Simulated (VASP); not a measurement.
A convergence study with VASP on ZnCu2SnS4 (space group no. 82 when undisturbed): a few settings are varied, all else stays as given below, so the limit is that of these other settings. One atom is moved off its site, so that forces are finite.

```
CELL_PARAMETERS angstrom
     -2.69162     2.69162     5.38415
      2.69162    -2.69162     5.38415
      2.69162     2.69162    -5.38415
ATOMIC_POSITIONS crystal
  Zn 0.75464 0.25464 0.50000
  Cu 0.00000 0.00000 0.00000
  Cu 0.25000 0.75000 0.50000
  Sn 0.50000 0.50000 0.00000
  S  0.36432 0.37124 0.47758
  S  0.62876 0.10634 0.99308
  S  0.89366 0.88674 0.52242
  S  0.11326 0.63568 0.00692
```

Computed with LDA (Ceperley-Alder, Perdew-Zunger), VASP's LDA PAW potentials (set 64) (plane waves; VASP 6.6.1). The last row used: 300 eV cut-off, 7×7×7 Γ-centred mesh, Gaussian smearing of 0.20 eV, potentials Zn Cu Sn_d S.

| setting | E (eV/atom) | pressure (GPa) | largest force (eV/Å) | irreducible k-points |
|---|---|---|---|---|
| EDIFF = 1E-01 | -4.7959 | -6.28 | 0.293 | 100 |
| EDIFF = 1E-02 | -4.7965 | -3.29 | 0.294 | 100 |
| EDIFF = 1E-03 | -4.7965 | -3.36 | 0.311 | 100 |
| EDIFF = 1E-04 | -4.7965 | -3.76 | 0.302 | 100 |
| EDIFF = 1E-05 | -4.7965 | -3.25 | 0.294 | 100 |
| EDIFF = 1E-06 | -4.7965 | -3.23 | 0.294 | 100 |
| EDIFF = 1E-07 | -4.7965 | -3.22 | 0.294 | 100 |
| EDIFF = 1E-08 | -4.7965 | -3.25 | 0.294 | 100 |
| EDIFF = 1E-10 | -4.7965 | -3.23 | 0.294 | 100 |

Left out are rungs that failed or repeat a setting and relaxations that didn't move; long series are thinned to 24 rows.

The structure comes from a computed database's ZnCu2SnS4 entry (space group no. 82). The cell was not relaxed at this level, it is distorted from the ideal structure.
